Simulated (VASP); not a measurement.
# MoW3Se8 (Pmm2) in VASP: single point with PBEsol+D3(BJ)

Aim: the single point of MoW3Se8 with PBEsol+D3(BJ).

All numbers are computed with VASP 6.6.1; they aren't measurements. Logs are shortened: lines on timing, memory, paths and dates and some standing lists are left out, and cuts for length are marked.

## 1. The cell of the first run

It takes space group Pmm2 (No. 25, orthorhombic). Conventional cell: a = 3.333 Å, b = 13.587 Å, c = 5.773 Å, α = 90.00°, β = 90.00°, γ = 90.00°. Within 3.4 Å of W (site symmetry mm2) lie 6 Se at 2.54 Å and 6 W at 3.33 Å. W (site symmetry mm2) has 6 Se at 2.54 Å and 6 W at 3.33 Å within 3.4 Å. Within 3.4 Å of W (site symmetry mm2) lie 6 Se at 2.54 Å and 4 Mo at 3.33 Å and 2 W at 3.33 Å. Within 3.4 Å of Mo (site symmetry mm2) lie 6 Se at 2.54 Å and 4 W at 3.33 Å and 2 Mo at 3.33 Å. Within 3.4 Å of Se (site symmetry m) lie 3 W at 2.54 Å and 7 Se at 3.32 to 3.33 Å. Within 3.4 Å of Se (site symmetry m) lie 3 W at 2.54 Å and 7 Se at 3.32 to 3.33 Å. Within 3.4 Å of Se (site symmetry m) lie 2 Mo at 2.54 Å and 1 W at 2.54 Å and 7 Se at 3.32 to 3.33 Å. Se (site symmetry m) has 2 W at 2.54 Å and 1 Mo at 2.54 Å and 7 Se at 3.32 to 3.33 Å within 3.4 Å.

## 2. Single point, PBEsol+D3(BJ)

File INCAR:

```
SYSTEM = MoW3Se8
PREC     = Accurate       ! precision mode
ENCUT    = 500            ! plane-wave cutoff, eV
EDIFF    = 1E-6           ! SCF threshold, eV
ISMEAR   = 0              ! smearing method
SIGMA    = 0.1            ! smearing width, eV
LREAL    = .FALSE.        ! projectors in reciprocal space
LASPH    = .TRUE.         ! aspherical terms in the spheres
NELM     = 120            ! most SCF steps
ALGO     = Normal         ! electronic algorithm
ISIF     = 2              ! what is computed and relaxed
LWAVE    = .FALSE.        ! write WAVECAR
LCHARG   = .FALSE.        ! write CHGCAR
GGA      = PS             ! functional
IVDW     = 12             ! dispersion correction
NBANDS   = 64             ! bands
GGA_COMPAT= .FALSE.
```

File KPOINTS:

```
Automatic mesh
0
G
  6 4 2
  0 0 0
```

File POSCAR:

```
MoW3Se8
1.0
    1.6664731100      2.8864160800      0.0000000000
    4.9994193100     -2.8864160800      0.0000000000
    0.0000000000      0.0000000000    -13.5865173400
W Mo Se
3 1 8
Direct
    0.0000000000      0.6666666700      0.2500000000
    0.5000000000      0.1666666700      0.2500000000
    0.0000000000      0.3333333300      0.7500000000
    0.5000000000      0.8333333300      0.7500000000
    0.0000000000      0.3333333300      0.1277776800
    0.5000000000      0.8333333300      0.1277776800
    0.0000000000      0.6666666700      0.6277776800
    0.5000000000      0.1666666700      0.6277776800
    0.0000000000      0.3333333300      0.3722223200
    0.5000000000      0.8333333300      0.3722223200
    0.0000000000      0.6666666700      0.8722223200
    0.5000000000      0.1666666700      0.8722223200
```

Potentials or basis: VASP PAW PBE potentials, release 64 (W_sv, Mo_sv, Se).

Command:

```sh
$ cat potpaw_PBE.64/W_sv/POTCAR potpaw_PBE.64/Mo_sv/POTCAR potpaw_PBE.64/Se/POTCAR > POTCAR
$ mpirun -np 1 vasp_std > vasp.out
```

OUTCAR:

```text
SYSTEM = MoW3Se8
   PREC = Accurate
   ENCUT = 500
   EDIFF = 1E-6
   ISMEAR = 0
   LREAL = .FALSE.
   LASPH = .TRUE.
   NELM = 120
   ISIF = 2
   GGA = PS
   IVDW = 12
 IVDW          = 12

 ion  position               nearest neighbor table
   1  0.000  0.667  0.250-   6 2.54  10 2.54   6 2.54  10 2.54   9 2.54   5 2.54   2 3.33   2 3.33
                             2 3.33   2 3.33
   2  0.500  0.167  0.250-   5 2.54   9 2.54   5 2.54   9 2.54   6 2.54  10 2.54   1 3.33   1 3.33
                             1 3.33   1 3.33
   3  0.000  0.333  0.750-   8 2.54  12 2.54   8 2.54  12 2.54  11 2.54   7 2.54   4 3.33   4 3.33
                             4 3.33   4 3.33
   4  0.500  0.833  0.750-   7 2.54  11 2.54   7 2.54  11 2.54   8 2.54  12 2.54   3 3.33   3 3.33
                             3 3.33   3 3.33
   5  0.000  0.333  0.128-   2 2.54   2 2.54   1 2.54
   6  0.500  0.833  0.128-   1 2.54   1 2.54   2 2.54
   7  0.000  0.667  0.628-   4 2.54   4 2.54   3 2.54
   8  0.500  0.167  0.628-   3 2.54   3 2.54   4 2.54
   9  0.000  0.333  0.372-   2 2.54   2 2.54   1 2.54
  10  0.500  0.833  0.372-   1 2.54   1 2.54   2 2.54
  11  0.000  0.667  0.872-   4 2.54   4 2.54   3 2.54
  12  0.500  0.167  0.872-   3 2.54   3 2.54   4 2.54

  LATTYP: Found a simple orthorhombic cell.
 ALAT       =     3.3329462062
 B/A-ratio  =     1.7320508072
 C/A-ratio  =     4.0764286309

  Lattice vectors:

 A1 = (   1.6664731100,   2.8864160800,   0.0000000000)
 A2 = (   4.9994193100,  -2.8864160800,   0.0000000000)
 A3 = (   0.0000000000,   0.0000000000, -13.5865173400)

Analysis of symmetry for initial positions (statically):
=====================================================================
 Subroutine PRICEL returns:
 Original cell was already a primitive cell.

 Routine SETGRP: Setting up the symmetry group for a
 simple orthorhombic supercell.

 Subroutine GETGRP returns: Found  4 space group operations
 (whereof  2 operations were pure point group operations)
 out of a pool of  8 trial point group operations.

The static configuration has the point symmetry C_1h.
 The point group associated with its full space group is C_2v.

Analysis of symmetry for dynamics (positions and initial velocities):
=====================================================================
 Subroutine PRICEL returns:
 Original cell was already a primitive cell.

 Routine SETGRP: Setting up the symmetry group for a
 simple orthorhombic supercell.

 Subroutine GETGRP returns: Found  4 space group operations
 (whereof  2 operations were pure point group operations)
 out of a pool of  8 trial point group operations.

The dynamic configuration has the point symmetry C_1h.
 The point group associated with its full space group is C_2v.

 Subroutine INISYM returns: Found  4 space group operations
 (whereof  2 operations are pure point group operations),
 and found     1 'primitive' translations

----------------------------------------------------------------------------------------

                                     Primitive cell

  volume of cell :     261.4119

  direct lattice vectors                    reciprocal lattice vectors
     1.666473110  2.886416080  0.000000000     0.150017423  0.259837798  0.000000000
     4.999419310 -2.886416080  0.000000000     0.150017423 -0.086612600  0.000000000
     0.000000000  0.000000000-13.586517340     0.000000000  0.000000000 -0.073602379

  length of vectors
     3.332946206  5.772832167 13.586517340     0.300034845  0.173225199  0.073602379

  position of ions in fractional coordinates (direct lattice)
     0.000000000  0.666666670  0.250000000
     0.500000000  0.166666670  0.250000000
     0.000000000  0.333333330  0.750000000
     0.500000000  0.833333330  0.750000000
     0.000000000  0.333333330  0.127777680
     0.500000000  0.833333330  0.127777680
     0.000000000  0.666666670  0.627777680
     0.500000000  0.166666670  0.627777680
     0.000000000  0.333333330  0.372222320
     0.500000000  0.833333330  0.372222320
     0.000000000  0.666666670  0.872222320
     0.500000000  0.166666670  0.872222320

  ion indices of the primitive-cell ions
   primitive index   ion index
                 1           1
                 2           2
                 3           3
                 4           4
                 5           5
                 6           6
                 7           7
                 8           8
                 9           9
                10          10
                11          11
                12          12

----------------------------------------------------------------------------------------

 KPOINTS: Automatic mesh

Automatic generation of k-mesh.
 Grid dimensions read from file:
 generate k-points for:    6    4    2

 Generating k-lattice:

  Cartesian coordinates                     Fractional coordinates (reciprocal lattice)
     0.025002904  0.043306300  0.000000000     0.166666667  0.000000000  0.000000000
     0.037504356 -0.021653150  0.000000000     0.000000000  0.250000000  0.000000000
     0.000000000  0.000000000 -0.036801190     0.000000000  0.000000000  0.500000000

  Length of vectors
     0.050005808  0.043306300  0.036801190

  Shift w.r.t. Gamma in fractional coordinates (k-lattice)
     0.000000000  0.000000000  0.000000000

 Subroutine IBZKPT returns following result:
 ===========================================

 Found     24 irreducible k-points:

 Following reciprocal coordinates:
            Coordinates               Weight
  0.000000  0.000000  0.000000      1.000000
  0.166667  0.000000  0.000000      2.000000
  0.333333  0.000000  0.000000      2.000000
  0.500000  0.000000  0.000000      1.000000
  0.000000  0.250000  0.000000      2.000000
  0.166667  0.250000  0.000000      4.000000
[... 16 lines left out ...]
  0.333333  0.500000  0.500000      2.000000
  0.500000  0.500000  0.500000      1.000000
   k-points           NKPTS =     24   k-points in BZ     NKDIM =     24   number of bands    NBANDS=     64
   number of dos      NEDOS =    301   number of ions     NIONS =     12
   total plane-waves  NPLWV = 100800
   dimension x,y,z NGX =    24 NGY =   42 NGZ =  100
   dimension x,y,z NGXF=    48 NGYF=   84 NGZF=  200
   ions per type =               3   1   8
   NGX,Y,Z   is equivalent  to a cutoff of  11.97, 12.10, 12.24 a.u.
   NGXF,Y,Z  is equivalent  to a cutoff of  23.94, 24.19, 24.47 a.u.
 SYSTEM =  MoW3Se8
   PREC   = accura    normal or accurate (medium, high low for compatibility)
   ISTART =      0    job   : 0-new  1-cont  2-samecut
   ICHARG =      2    charge: 1-file 2-atom 10-const
   ISPIN  =      1    spin polarized calculation?
   LNONCOLLINEAR =      F non collinear calculations
   LSORBIT =      F    spin-orbit coupling
   LASPH  =      T    aspherical Exc in radial PAW
   ENCUT  =  500.0 eV  36.75 Ry    6.06 a.u.   6.08 10.53 24.77*2*pi/ulx,y,z
   NELM   =    120;   NELMIN=  2; NELMDL= -5     # of ELM steps
   EDIFF  = 0.1E-05   stopping-criterion for ELM
   LREAL  =      F    real-space projection
   EDIFFG = 0.1E-04   stopping-criterion for IOM
   NSW    =      0    number of steps for IOM
   IBRION =     -1    ionic relax: 0-MD 1-quasi-New 2-CG
   NFREE  =      0    steps in history (QN), initial steepest desc. (CG)
   ISIF   =      2    stress and relaxation
   ISYM   =      2    0-nonsym 1-usesym 2-fastsym
   POTIM  = 0.5000    time-step for ionic-motion
   TEBEG  =    0.0;   TEEND  =   0.0 temperature during run
   PSTRESS=    0.0 pullay stress
   NELECT =     104.0000    total number of electrons
   NUPDOWN=      -1.0000    fix difference up-down
   EMIN   =  10.00;   EMAX   =-10.00  energy-range for DOS
   EFERMI =   0.00;   METHOD = LEGACY
   ISMEAR =     0;   SIGMA  =   0.10  broadening in eV -4-tet -1-fermi 0-gaus
   EFERMI_NEDOS =   21; number of points for ismear=-14 and -15
   IALGO  =     38    algorithm
   IMIX   =      4    mixing-type and parameters
     AMIX     =   0.40;   BMIX     =  1.00
     AMIX_MAG =   1.60;   BMIX_MAG =  1.00
  volume/ion in A,a.u.               =      21.78       147.01
  Fermi-wavevector in a.u.,A,eV,Ry     =   1.204049  2.275323 19.724827  1.449734
  Thomas-Fermi vector in A             =   2.339785
   LORBIT       =      0    0 simple, 1 ext, 2 COOP (PROOUT), +10 PAW based schemes
   GGA     = PS    functional components
   LHFCALC =     F    Hartree Fock is set to
   AEXX    =    0.0000 exact exchange contribution
   IVDW    =    12    specifies the selected vdW correction
   LEPSILON=     F    determine dielectric tensor
   LRPA    =     F    only Hartree local field effects (RPA)
 non-spin polarized calculation
 Gauss-broadening in eV      SIGMA  =   0.10
  energy-cutoff  :      500.00
  volume of cell :      261.41
 maximum number of plane-waves:      6688
   NGX = 13   NGY = 21   NGZ = 49

 number of electron     104.0000024 magnetization

 Free energy of the ion-electron system (eV)
  ---------------------------------------------------
  ext. energy  EPLUGINS =         0.00000000
  ---------------------------------------------------
  free energy    TOTEN  =       -91.32951933 eV

  energy without entropy =      -91.32951933  energy(sigma->0) =      -91.32951933

 E-fermi :   5.8585     XC(G=0): -10.4307

 val. band max:        5.3101383713   @ k =   0.0000   0.0000   0.0000
 cond. band min:       6.3512367167   @ k =   0.3333   0.0000   0.0000
 fundamental gap:      1.0410983454
 Fermi energy:         5.8584631767

 k-point     1 :       0.0000    0.0000    0.0000
  band No.  band energies     occupation
      1     -68.9871      2.00000
      2     -68.9259      2.00000
      3     -68.9174      2.00000
      4     -55.7558      2.00000
      5     -33.2541      2.00000
      6     -33.2193      2.00000
[... 1597 lines left out ...]
     63       8.7041      0.00000
     64       8.7185      0.00000

------------------------ aborting loop because EDIFF is reached ----------------------------------------

 Edisp (eV)   -4.81896

 E8    (eV) :    -3.2159

  FORCE on cell =-STRESS in cart. coord.  units (eV):
  Direction    XX          YY          ZZ          XY          YZ          ZX
  --------------------------------------------------------------------------------------
  -------------------------------------------------------------------------------------
  Total     -11.83690   -11.80766    -7.72515     0.02533     0.00000     0.00000
  in kB     -72.54762   -72.36838   -47.34698     0.15522     0.00000     0.00000
  external pressure =      -64.09 kB  Pullay stress =        0.00 kB

 VOLUME and BASIS-vectors are now :
 -----------------------------------------------------------------------------
  energy-cutoff  :      500.00
  volume of cell :      261.41
      direct lattice vectors                 reciprocal lattice vectors
     1.666473110  2.886416080  0.000000000     0.150017423  0.259837798  0.000000000
     4.999419310 -2.886416080  0.000000000     0.150017423 -0.086612600  0.000000000
     0.000000000  0.000000000-13.586517340     0.000000000  0.000000000 -0.073602379

 POSITION                                       TOTAL-FORCE (eV/Angst)
 -----------------------------------------------------------------------------------
      3.33295     -1.92428     -3.39663         0.002212     -0.001277     -0.000000
      1.66647      0.96214     -3.39663        -0.000267      0.000154     -0.000000
      1.66647     -0.96214    -10.18989         0.098583     -0.056917     -0.000000
      4.99942     -0.96214    -10.18989        -0.086741      0.050080     -0.000000
      1.66647     -0.96214     -1.73605         0.000289     -0.000167     -0.069816
      4.99942     -0.96214     -1.73605        -0.001322      0.000764     -0.069782
      3.33295     -1.92428     -8.52931        -0.002344      0.001353     -0.184549
      1.66647      0.96214     -8.52931        -0.003516      0.002030     -0.129822
      1.66647     -0.96214     -5.05721         0.000289     -0.000167      0.069816
      4.99942     -0.96214     -5.05721        -0.001322      0.000764      0.069782
      3.33295     -1.92428    -11.85046        -0.002344      0.001353      0.184549
      1.66647      0.96214    -11.85046        -0.003516      0.002030      0.129822
 -----------------------------------------------------------------------------------
    total drift:                                0.000049     -0.000028     -0.000000

  FREE ENERGIE OF THE ION-ELECTRON SYSTEM (eV)
  ---------------------------------------------------
  free  energy   TOTEN  =       -96.1484769800 eV

  energy  without entropy=      -96.1484769800  energy(sigma->0) =      -96.14847698
```

It took 8.8 min on 1 thread of Intel Xeon 8259CL, shared host; peak memory 0.51 GiB.

Results:

```yaml
Free_energy: -96.1485 eV
Pressure: -6.4 GPa
Largest_force: 0.185 eV/Å
Band_gap_on_the_k_mesh: 1.04 eV (least direct gap 1.23 eV)
Dispersion_energy_per_atom: -0.402 eV
```

Forces in eV/Å, atoms in the order of the input:
```
W    0.002 -0.001  0.000
W    0.000  0.000  0.000
W    0.099 -0.057  0.000
Mo  -0.087  0.050  0.000
Se   0.000  0.000 -0.070
Se  -0.001  0.001 -0.070
Se  -0.002  0.001 -0.185
Se  -0.004  0.002 -0.130
Se   0.000  0.000  0.070
Se  -0.001  0.001  0.070
Se  -0.002  0.001  0.185
Se  -0.004  0.002  0.130
```

Caveat: the cell stands under tension; the PAW data sets were made with another functional, which shifts forces and pressure a little; spin-orbit coupling is left out, which moves the levels of the heavy elements. A k mesh can miss the band edges.
